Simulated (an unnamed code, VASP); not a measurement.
# Si (amorphous Si): VASP beside the unnamed code

Aim: how closely do two programs agree when they are given the same cell, functional and k mesh? Of the first pair: The structure shown is the start of the unnamed-code relaxation below; VASP solves that cell, so the two are compared at the walk's first step.

Program: the unnamed code. Level of theory: plane waves, with VASP 6.6.1 beside it; PBE. Results are calculated unless marked as measured.

### Step 1. The structure

The cell holds 128 atoms: 128 Si. Cell: a = 13.705 Å, b = 13.705 Å, c = 13.705 Å, α = 90.0°, β = 90.0°, γ = 90.0°. As first built, before any earlier steps moved the atoms or strained the cell (in the runner's words): 128 atoms (128 Si) placed at random at 2.32 g/cm^3, melted at 2500 K for 10 ps at fixed volume with the EDIP (Justo, Bazant, Kaxiras, Bulatov and Yip, Phys. Rev. B 58, 2539 (1998)). Quenched from 2500 K to 500 K at 50 K/ps and fixed volume, held 5 ps.

### Step 2. The unnamed code: relaxation, PBE

The unnamed code runs on its default PAW (the set named soft_2) files.

The two programs are compared at the cell with which this relaxation starts, whose forces are those of its first step.

Input file input.yaml:

```yaml
crystal:
  lattice:
    - [13.705, 0.0, 0.0]
    - [0.0, 13.705, 0.0]
    - [0.0, 0.0, 13.705]
  atoms:
    - { symbol: Si, position: [0.64363, 0.03679, 0.83087] }
    - { symbol: Si, position: [0.31126, 0.33351, 0.90219] }
    - { symbol: Si, position: [0.92082, 0.73445, 0.53995] }
    - { symbol: Si, position: [0.69073, 0.57561, 0.53919] }
    - { symbol: Si, position: [0.94696, 0.63746, 0.85501] }
    - { symbol: Si, position: [0.22014, 0.76904, 0.75426] }
    - { symbol: Si, position: [0.37674, 0.80314, 0.54075] }
    - { symbol: Si, position: [0.74041, 0.49779, 0.97593] }
    - { symbol: Si, position: [0.5579, 0.81417, 0.68582] }
    - { symbol: Si, position: [0.33808, 0.98058, 0.31366] }
    - { symbol: Si, position: [0.25082, 0.17469, 0.96185] }
    - { symbol: Si, position: [0.73913, 0.80028, 0.70597] }
    - { symbol: Si, position: [0.98513, 0.80323, 0.38473] }
    - { symbol: Si, position: [0.93301, 0.29331, 0.50762] }
    - { symbol: Si, position: [0.77762, 0.37925, 0.26876] }
    - { symbol: Si, position: [0.23629, 0.3954, 0.62278] }
    - { symbol: Si, position: [0.57409, 0.83904, 0.96857] }
    - { symbol: Si, position: [0.73765, 0.47945, 0.40223] }
    - { symbol: Si, position: [0.01178, 0.51827, 0.11474] }
    - { symbol: Si, position: [0.48006, 0.85916, 0.11033] }
    - { symbol: Si, position: [0.48624, 0.78495, 0.835] }
    - { symbol: Si, position: [0.91492, 0.38388, 0.78502] }
    - { symbol: Si, position: [0.71416, 0.51193, 0.70015] }
    - { symbol: Si, position: [0.8587, 0.00064, 0.52385] }
    - { symbol: Si, position: [0.1102, 0.29105, 0.09745] }
    - { symbol: Si, position: [0.28295, 0.35808, 0.45729] }
    - { symbol: Si, position: [0.13439, 0.15862, 0.68884] }
    - { symbol: Si, position: [0.28041, 0.23067, 0.63944] }
    - { symbol: Si, position: [0.97476, 0.57324, 0.57171] }
    - { symbol: Si, position: [0.33442, 0.13104, 0.41001] }
[... 92 atom lines left out ...]
    - { symbol: Si, position: [0.06872, 0.18691, 0.52148] }
    - { symbol: Si, position: [0.84039, 0.23733, 0.36714] }
    - { symbol: Si, position: [0.53389, 0.00815, 0.9623] }
    - { symbol: Si, position: [0.38453, 0.16703, 0.07306] }
    - { symbol: Si, position: [0.67066, 0.55878, 0.25397] }
    - { symbol: Si, position: [0.22056, 0.57022, 0.26668] }
kpoints:
  mp_grid: { grid: [1, 1, 1] }
hamiltonian:
  xc: pbe
scf:
  occupations: { method: gaussian, width: 0.025 }
output:
  forces: true
relax:
  f_tol: 0.05
  max_steps: 150
  cell: {}
```

Started as:

```bash
dft run input.yaml --threads 4 --pin off --max-ram 8192MiB --backend cpu --events-out ev --progress --plain --runs-dir out
```

Numbers of over 12 decimals in the logs are rounded to 6 here.

What it wrote:

```text
Engine: dft, aarch64-unknown-linux-gnu
Pseudopotentials: kind: paw
Pseudopotential: Si, paw, valence charge 4, recommended cutoff 420 eV (normal), Si.paw
Functional definition: PBE
  parameter kappa = 0.804
  parameter beta = 0.066725
  exchange = pbe_x(kappa = kappa, mu = beta*pi^2/3)
  correlation = pbe_c(beta = beta)
Crystal: 128 atoms, lattice volume = 2574.169 Å³
Basis set: ecut = 420 eV, 50301 PW (Γ), exchange–correlation on 192×192×192 points (8 copies of the dense FFT grid, shifted against one another)
Bands: 384, of which v1, the nominal top of the filled ones, is band 256 counted from 1 (255 counted from 0)
Symmetry: 1 space group operations
Space group: P1 (ITA 1), of the structure as read, at distance tolerance 1.4e-4 Å
k-points: 1
Non-local potential: Si, projectors of the file, l = 0: 2, l = 1: 2, l = 2: 2
PAW form: soft (Blöchl's): semilocal exchange-correlation on the pseudo side does not see the compensation charge
PAW one-centre angular grid: Si, 110 points (default); XC on 64 Gauss nodes
Initial density: superposition of atomic densities (neutral atoms: chi_scale 0, normalization atom), corrected by the library's trained network
Initial wavefunctions: pseudopotential atomic-orbital guess
Functional: x = pbe(κ = 0.804, μ = 0.219515), c = pbe(β = 0.066725)
SCF iter   1: F=—  HF=-81332.955154 eV  |F-HF|=—  |Δ(HF+E_count)|=         —  Δρ=3.93e-3  dr2=1.21e0  ethr=1.77e-3  ⟨swp⟩=6.0  Hψ=1791  notcnv=0  defer=57
preconditioner: auto → Resta (q_TF=auto, 2.084 Å⁻¹)  ε∞=6.0  [insulator: Δε(μ)=0.095 eV  Ē_g=7.419 eV  σ=0.025 eV  W_gap=0.99  n_scr=388 (ndim 8)  ℏωp=16.6 eV  f_vac=0.004  D(μ)=3.16/eV (n_scr^D=6)  ε∞_Penn≈6.0]
SCF iter   2: F=—  HF=-81332.820378 eV  |F-HF|=—  |Δ(HF+E_count)|=   1.35e-1  Δρ=2.07e-3  dr2=2.03e-1  ethr=2.37e-4  ⟨swp⟩=2.0  Hψ=443  notcnv=0  defer=94
SCF iter   3: F=—  HF=-81332.795615 eV  |F-HF|=—  |Δ(HF+E_count)|=   2.48e-2  Δρ=4.55e-4  dr2=1.18e-2  ethr=3.96e-5  ⟨swp⟩=3.0  Hψ=540  notcnv=0  defer=112
SCF iter   4: F=—  HF=-81332.796860 eV  |F-HF|=—  |Δ(HF+E_count)|=   1.24e-3  Δρ=1.51e-4  dr2=1.45e-3  ethr=2.30e-6  ⟨swp⟩=2.0  Hψ=343  notcnv=0  defer=112
SCF iter   5: F=—  HF=-81332.797372 eV  |F-HF|=—  |Δ(HF+E_count)|=   5.12e-4  Δρ=4.42e-5  dr2=2.35e-4  ethr=2.84e-7  ⟨swp⟩=3.0  Hψ=528  notcnv=0  defer=112
SCF iter   6: F=—  HF=-81332.797507 eV  |F-HF|=—  |Δ(HF+E_count)|=   1.35e-4  Δρ=1.71e-5  dr2=3.21e-5  ethr=4.59e-8  ⟨swp⟩=2.0  Hψ=395  notcnv=0  defer=112
SCF iter   7: F=—  HF=-81332.797121 eV  |F-HF|=—  |Δ(HF+E_count)|=   3.86e-4  Δρ=6.30e-6  dr2=4.37e-6  ethr=6.26e-9  ⟨swp⟩=3.0  Hψ=765  notcnv=0  defer=112
SCF iter   8: F=—  HF=-81332.797123 eV  |F-HF|=—  |Δ(HF+E_count)|=   2.81e-6  Δρ=2.11e-6  dr2=5.70e-7  ethr=8.53e-10  ⟨swp⟩=2.0  Hψ=507  notcnv=0  defer=112
SCF iter   9: F=-81332.797124 eV  HF=-81332.797124 eV  |F-HF|=1.88e-8  |Δ(HF+E_count)|=   3.95e-7  Δρ=8.61e-7  dr2=9.63e-8  ethr=1.95e-11  ⟨swp⟩=5.0  Hψ=1153  notcnv=0
SCF 1 converged in 9 iterations: F = -81332.797124 eV  dr2 = 9.63e-8
  greatest PAW one-centre occupation: 0.695 electrons in one spin orbital (limit 2), on the Si atom at site 80 (counted from 0), in its partial waves of l = 0
relax step   1: F+E_penalty+E_count = -81332.79712387 eV  Δ(F+E_penalty+E_count) = +0.000e0 eV  max|allowed force component| = 1.668e0 eV/Å  Δτ_max = 0.0000 Å  P = -0.322 GPa  Ω = 2574.169 Å³  (9 SCF iters, dr2 threshold 1.00e-7 eV, accepted)
Crystal: 128 atoms, lattice volume = 2575.256 Å³
Basis set: ecut = 420 eV, 50285 PW (Γ), exchange–correlation on 192×192×192 points (8 copies of the dense FFT grid, shifted against one another)
Initial density: handed on by an earlier stage of this run
Initial wavefunctions: those handed on with the density
iter 1 solved again at ethr=4.09e-4 eV; its pass at ethr=3.10e-3 eV (dr2=2.09e0 eV) is discarded
SCF iter   1: F=—  HF=-81339.638760 eV  |F-HF|=—  |Δ(HF+E_count)|=         —  Δρ=7.63e-3  dr2=2.10e0  ethr=4.09e-4  ⟨swp⟩=11.0  Hψ=1909  notcnv=0  defer=1
preconditioner: auto → Kerker (q_TF=auto, 2.084 Å⁻¹)  [metal: Δε(μ)=0.017 eV  Ē_g=7.468 eV  σ=0.025 eV  W_gap=0.36  n_scr=400 (ndim 8)  ℏωp=16.6 eV  f_vac=0.006  D(μ)=81.09/eV (n_scr^D=604)]
SCF iter   2: F=—  HF=-81339.397010 eV  |F-HF|=—  |Δ(HF+E_count)|=   2.42e-1  Δρ=4.37e-3  dr2=5.92e-1  ethr=4.09e-4  ⟨swp⟩=1.0  Hψ=442  notcnv=0  defer=1
preconditioner: auto → Resta (q_TF=auto, 2.084 Å⁻¹)  ε∞=5.9  [insulator: Δε(μ)=0.025 eV  Ē_g=7.466 eV  σ=0.025 eV  W_gap=0.52  n_scr=400 (ndim 8)  ℏωp=16.6 eV  f_vac=0.005  D(μ)=70.18/eV (n_scr^D=462)  ε∞_Penn≈5.9]
SCF iter   3: F=—  HF=-81339.313784 eV  |F-HF|=—  |Δ(HF+E_count)|=   8.32e-2  Δρ=4.81e-4  dr2=1.16e-2  ethr=1.16e-4  ⟨swp⟩=3.0  Hψ=521  notcnv=0  defer=116
SCF iter   4: F=—  HF=-81339.313887 eV  |F-HF|=—  |Δ(HF+E_count)|=   1.04e-4  Δρ=1.64e-4  dr2=2.47e-3  ethr=2.27e-6  ⟨swp⟩=3.0  Hψ=643  notcnv=0  defer=116
[...]
- { symbol: Si, position: [0.720094, 0.533252, 0.692329] }
    - { symbol: Si, position: [0.887367, 0.00943022, 0.519093] }
    - { symbol: Si, position: [0.087012, 0.288874, 0.086719] }
    - { symbol: Si, position: [0.365372, 0.378344, 0.409741] }
    - { symbol: Si, position: [0.124018, 0.153347, 0.697077] }
    - { symbol: Si, position: [0.281619, 0.179710, 0.639855] }
    - { symbol: Si, position: [0.977932, 0.570412, 0.577590] }
    - { symbol: Si, position: [0.298519, 0.135382, 0.355441] }
    - { symbol: Si, position: [0.130682, 0.663231, 0.169502] }
    - { symbol: Si, position: [0.230195, 0.870018, 0.661588] }
    - { symbol: Si, position: [0.428258, 0.244688, 0.310830] }
    - { symbol: Si, position: [0.849431, 0.749280, 0.089928] }
    - { symbol: Si, position: [0.889237, 0.484696, 0.464015] }
    - { symbol: Si, position: [0.749201, 0.777228, 0.527591] }
    - { symbol: Si, position: [0.912925, 0.119971, 0.270311] }
    - { symbol: Si, position: [0.896482, 0.604147, 0.0094166] }
    - { symbol: Si, position: [0.509698, 0.129466, 1.011861] }
    - { symbol: Si, position: [0.152817, 0.570365, 0.541312] }
    - { symbol: Si, position: [0.985210, 0.841854, 0.657699] }
    - { symbol: Si, position: [0.565596, 0.137201, 0.310839] }
    - { symbol: Si, position: [0.055295, 0.804157, 0.241201] }
    - { symbol: Si, position: [0.151512, 0.946434, 0.253787] }
    - { symbol: Si, position: [0.756374, 0.077377, 0.080399] }
    - { symbol: Si, position: [0.911243, 0.167948, 0.859004] }
[...]
- { symbol: Si, position: [0.844995, 0.281128, 0.652546] }
    - { symbol: Si, position: [0.439921, 0.322238, 0.153962] }
    - { symbol: Si, position: [0.069537, 0.221175, 0.545862] }
    - { symbol: Si, position: [0.832341, 0.244664, 0.362151] }
    - { symbol: Si, position: [0.466211, -0.045005, 1.022062] }
    - { symbol: Si, position: [0.351186, 0.186167, 0.092754] }
    - { symbol: Si, position: [0.674678, 0.563972, 0.276390] }
    - { symbol: Si, position: [0.245443, 0.560290, 0.256592] }
```

It took 19 min on 4 threads of Arm Neoverse V1, shared host; peak memory 2.9 GiB.

The column dr2 measures how far the density is from self-consistency, as an energy; F and HF (Harris–Foulkes) agree once it is small.

### Step 3. VASP: single point, PBE, start cell, pair 1

The same cell, functional, mesh and smearing now go to VASP, with its own data sets.

Lines of VASP's logs that name or quote its potential files are left out.

Input file INCAR:

```
SYSTEM = Si
PREC = Accurate
ENCUT = 400
EDIFF = 1E-06
NELM = 120
ISMEAR = 0
SIGMA = 0.025
LREAL = Auto
ALGO = Normal
GGA = PE
NBANDS = 352
LORBIT = 11
LWAVE = .FALSE.
LCHARG = .FALSE.
ISIF = 2
LASPH = .TRUE.
GGA_COMPAT = .FALSE.
EFERMI = MIDGAP
NCORE = 4
```

Input file POSCAR:

```
Si
1.0
   13.7050000000      0.0000000000      0.0000000000
    0.0000000000     13.7050000000      0.0000000000
    0.0000000000      0.0000000000     13.7050000000
Si
128
Direct
    0.6436264137      0.0367894929      0.8308719445
    0.3112586647      0.3335133163      0.9021889821
    0.9208172200      0.7344472820      0.5399489238
    0.6907333090      0.5756074425      0.5391900766
    0.9469609632      0.6374607807      0.8550091208
    0.2201386355      0.7690404962      0.7542575702
    0.3767384166      0.8031375410      0.5407515505
    0.7404086100      0.4977891281      0.9759284933
    0.5578985772      0.8141700109      0.6858226924
    0.3380809923      0.9805764320      0.3136592484
    0.2508208683      0.1746880700      0.9618533382
    0.7391317038      0.8002772711      0.7059686246
    0.9851295148      0.8032323969      0.3847282014
    0.9330098504      0.2933090113      0.5076176578
    0.7776213061      0.3792484495      0.2687632251
    0.2362933236      0.3954031375      0.6227800073
    0.5740897483      0.8390368479      0.9685735133
    0.7376504925      0.4794527545      0.4022327618
    0.0117767238      0.5182707041      0.1147391463
    0.4800583729      0.8591608902      0.1103319956
    0.4862385991      0.7849470996      0.8350018242
    0.9149215615      0.3838817950      0.7850200657
    0.7141627143      0.5119299526      0.7001532287
    0.8587012039      0.0006421014      0.5238526085
    0.1102006567      0.2910470631      0.0974534841
    0.2829478293      0.3580809923      0.4572929588
    0.1343889092      0.1586209413      0.6888434878
    0.2804086100      0.2306676395      0.6394381613
    0.9747610361      0.5732433418      0.5717110544
    0.3344180956      0.1310397665      0.4100109449
[... 92 atom lines left out ...]
    0.0687194455      0.1869098869      0.5214812112
    0.8403867202      0.2373294418      0.3671433783
    0.5338927399      0.0081503101      0.9622984312
    0.3845311930      0.1670266326      0.0730609267
    0.6706603429      0.5587814666      0.2539730026
    0.2205618387      0.5702225465      0.2666763955
```

Input file KPOINTS:

```
Automatic mesh
0
Gamma
1 1 1
0 0 0
```

PAW data sets: Si (PBE family, release 64).

Started as:

```bash
mpirun -np 16 vasp_gam
```

What it wrote:

```text
[banner, memory and clock lines left out]
running   16 mpi-ranks, on    1 nodes
[...]
LDA part: xc-table for (Slater+PW92), standard interpolation
 POSCAR, INCAR and KPOINTS ok, starting setup
[...]
entering main loop
       N       E                     dE             d eps       ncg     rms          rms(c)
DAV:   1     0.218960413160E+04    0.21896E+04   -0.18923E+05   704   0.104E+03
DAV:   2    -0.373726094887E+03   -0.25633E+04   -0.23784E+04   912   0.196E+02
DAV:   3    -0.645158813346E+03   -0.27143E+03   -0.26099E+03   880   0.572E+01
DAV:   4    -0.654210152316E+03   -0.90513E+01   -0.89116E+01   872   0.122E+01
[...]
DAV:  17    -0.643366898682E+03   -0.84307E-05   -0.17925E-05   792   0.582E-03    0.488E-03
DAV:  18    -0.643366899996E+03   -0.13136E-05   -0.31885E-06   696   0.238E-03    0.233E-03
DAV:  19    -0.643366900742E+03   -0.74617E-06   -0.96960E-07   512   0.144E-03
   1 F= -.64336690E+03 E0= -.64336385E+03  d E =-.610574E-02
```

Parts of OUTCAR (step 3):

```text
  FREE ENERGIE OF THE ION-ELECTRON SYSTEM (eV)
  ---------------------------------------------------
  free  energy   TOTEN  =      -643.3669007421 eV

  energy  without entropy=     -643.3607950054  energy(sigma->0) =     -643.36384787
```

The run ends at a pressure of -0.40 GPa, with forces up to 1.7 eV/Å.

### Step 4. Comparison

Known differences besides the potentials themselves: the cutoff is 420 eV in the unnamed code and 400 eV in VASP (PREC = Accurate, projectors in real space). Total energies have different zeros and are not compared.

Forces on 10 of the 128 atoms, those with the largest forces and the largest differences (eV/Å; atoms numbered as in POSCAR):

| atom | unnamed code x, y, z | VASP x, y, z |
| --- | --- | --- |
| Si7 | 0.605, -0.347, -0.034 | 0.606, -0.341, -0.039 |
| Si9 | 1.638, -0.097, -0.435 | 1.638, -0.099, -0.431 |
| Si12 | -1.363, -0.735, 0.196 | -1.358, -0.732, 0.194 |
| Si13 | -1.335, -0.721, 0.212 | -1.335, -0.724, 0.210 |
| Si57 | 0.083, 1.583, -0.009 | 0.083, 1.577, -0.011 |
| Si78 | 0.936, -1.292, 0.129 | 0.936, -1.291, 0.131 |
| Si96 | -0.129, 1.668, -0.228 | -0.123, 1.666, -0.227 |
| Si101 | -1.287, 0.607, 0.597 | -1.289, 0.606, 0.597 |
| Si118 | -0.525, -0.185, 0.493 | -0.525, -0.181, 0.499 |
| Si121 | 0.916, -0.036, -0.171 | 0.909, -0.030, -0.171 |

The forces differ by 2.7 meV/Å r.m.s., which is 0.5 % of the r.m.s. force of 0.539 eV/Å (both taken over all components).

### Step 5. The unnamed code: relaxation, PBE

This run makes the geometry at which the two programs are then compared. The cell compared in this pair holds 2629.95 Å³, against 2574.17 Å³ for the pair before.

The structure compared here is the end of the unnamed-code relaxation.

This is the run of step 2 again, met here at its other cell.

### Step 6. VASP: single point, PBE, relaxed cell, pair 2

The same cell, functional, mesh and smearing now go to VASP, with its own data sets.

Changes to INCAR since step 3:

```diff
@@ -2,3 +2,3 @@
 PREC = Accurate
-ENCUT = 400
+ENCUT = 500
 EDIFF = 1E-06
```

Input file POSCAR:

```
Si
1.0
   14.2889630000     -0.0652510000      0.2280130000
   -0.0652510000     13.1592130000      0.2064200000
    0.2280130000      0.2064200000     13.9939970000
Si
128
Direct
    0.6783700000      0.1037600000      0.8464000000
    0.2929200000      0.3412100000      0.8726200000
    0.9127200000      0.7305200000      0.5598700000
    0.6834300000      0.6133500000      0.5405300000
    0.9151300000      0.6512000000      0.8466200000
    0.1901600000      0.7282300000      0.7684600000
    0.3591900000      0.8408100000      0.5501000000
    0.7541600000      0.5087900000      0.9937900000
    0.5772600000      0.8388600000      0.6847300000
    0.3079200000      0.9626200000      0.3022000000
    0.2653200000      0.1759900000      0.9522900000
    0.7419900000      0.8192100000      0.6912300000
    0.0026600000      0.7418600000      0.3910400000
    0.9291900000      0.3072800000      0.4886000000
    0.8439800000      0.3692200000      0.2299600000
    0.2974500000      0.3391000000      0.5612300000
    0.5862800000      0.8161200000      0.9821000000
    0.7289400000      0.4920500000      0.4297500000
    0.0265600000      0.5455000000      0.0996400000
    0.5009000000      0.8099400000      0.1209200000
    0.5084200000      0.8052400000      0.8373200000
    0.8962100000      0.3783200000      0.7876900000
    0.7200900000      0.5332500000      0.6923300000
    0.8873700000      0.0094300000      0.5190900000
    0.0870100000      0.2888700000      0.0867200000
    0.3653700000      0.3783400000      0.4097400000
    0.1240200000      0.1533500000      0.6970800000
    0.2816200000      0.1797100000      0.6398600000
    0.9779300000      0.5704100000      0.5775900000
    0.2985200000      0.1353800000      0.3554400000
[... 92 atom lines left out ...]
    0.0695400000      0.2211700000      0.5458600000
    0.8323400000      0.2446600000      0.3621500000
    0.4662100000      0.9550000000      0.0220600000
    0.3511900000      0.1861700000      0.0927500000
    0.6746800000      0.5639700000      0.2763900000
    0.2454400000      0.5602900000      0.2565900000
```

KPOINTS is that of step 3.

Started as:

```bash
mpirun -np 16 vasp_gam
```

What it wrote:

```text
[... set-up lines as in an earlier step ...]
 entering main loop
       N       E                     dE             d eps       ncg     rms          rms(c)
DAV:   1     0.243652949452E+04    0.24365E+04   -0.21598E+05   704   0.124E+03
DAV:   2    -0.353464494480E+03   -0.27900E+04   -0.26059E+04   888   0.210E+02
DAV:   3    -0.662149286240E+03   -0.30868E+03   -0.29855E+03   880   0.607E+01
DAV:   4    -0.673072211275E+03   -0.10923E+02   -0.10791E+02   880   0.132E+01
[...]
DAV:  16    -0.660552648605E+03   -0.15506E-04   -0.18818E-05   768   0.580E-03    0.523E-03
DAV:  17    -0.660552650004E+03   -0.13988E-05   -0.63597E-07   608   0.119E-03    0.273E-03
DAV:  18    -0.660552650889E+03   -0.88519E-06   -0.10220E-06   512   0.155E-03
   1 F= -.66055265E+03 E0= -.66055265E+03  d E =-.101796E-15
```

Parts of OUTCAR (step 6):

```text
  FREE ENERGIE OF THE ION-ELECTRON SYSTEM (eV)
  ---------------------------------------------------
  free  energy   TOTEN  =      -660.5526508893 eV

  energy  without entropy=     -660.5526508893  energy(sigma->0) =     -660.55265089
```

The run ends at a pressure of -0.06 GPa, with forces up to 0.026 eV/Å.

### Step 7. Side by side

What differs besides the data sets and the points named for the pairs above, as far as they apply: the cutoff is 420 eV in the unnamed code and 500 eV in VASP (PREC = Accurate, projectors in real space). Total energies have different zeros and are not compared.

The two programs side by side:

| quantity | unnamed code | VASP | difference |
| --- | --- | --- | --- |
| pressure (GPa) | 0.02 | -0.06 | +0.08 |
| gap on the k mesh (eV) | 0.289 | 0.288 | 0.000 |

The largest component of a force difference here is 10 meV/Å. A gap on the mesh is an upper bound, since the band edges may lie between its points.

### Step 8. Outcome

```
r.m.s. force difference (single point, PBE, start cell, pair 1)           : 0.50 % of the r.m.s. force
difference in gap on the k mesh (single point, PBE, relaxed cell, pair 2) : 3.2e-4 eV
```

**Reading.** The r.m.s. force difference is 0.50 % of the r.m.s. force (single point, PBE, start cell, pair 1), within the 3 % picked in this series as the mark of a large difference. Such differences can come from data sets, numerical settings and the points named under the comparisons, not from the functional's error against experiment.

[Lines on the potential files, build, host, timing and source positions are cut from VASP's logs without a mark.]

[Logs are printed without paths, hosts, clocks, repeated set-up lines and the standing remarks that a program may print on its own settings, such as how far it seeks lower states.]

[Hosts, paths, dates, database ids (printed as entryN), source tags and the programs' standing remarks are cut or masked in the printed files.]

[VASP runs that did not converge can be left out without a line of their own.]
